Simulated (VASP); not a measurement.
All values below come from PBE GGA, VASP's PBE PAW potentials (set 64) (plane waves; VASP 6.6.1).

Input for VASP

KPOINTS:
```
Automatic mesh
0
Gamma
7 7 7
0 0 0
```

**INCAR**
```
ALGO=Normal
EDIFF=1E-5
ENCUT=400
GGA=PE
ISIF=2
ISMEAR=0
LASPH=.TRUE.
LCHARG=.FALSE.
LMAXMIX=4
LREAL=.FALSE.
LWAVE=.FALSE.
NELM=100
PREC=Accurate
SIGMA=0.05
SYSTEM=SrS
```

### POSCAR
```
SrS
1
    0.0000000000     3.0100000000     3.0100000000
    3.0100000000     0.0000000000     3.0100000000
    3.0100000000     3.0100000000     0.0000000000
Sr S
1 1
Direct
  0.0000000000   0.0000000000   0.0000000000
  0.5000000000   0.5000000000   0.5000000000
```

POTCAR, in this order: Sr_sv S (PBE.64 set). Program: vasp_std.

What will the output report for the number of irreducible k-points (NKPTS), number of bands (NBANDS), largest plane-wave count, number of space-group operations, FFT grid (NGX, NGY, NGZ)?

```
Quantity                                       Value
--------------------------------------  ------------
number of irreducible k-points (NKPTS)            20
number of bands (NBANDS)                          12
largest plane-wave count                         999
number of space-group operations                  48
FFT grid (NGX, NGY, NGZ)                28 × 28 × 28
```

The compound is SrS in the rock salt structure. The cell was not relaxed at this level. The run is one of a series of settings (EDIFF = 1E-5 against the base run), some of them coarse on purpose.
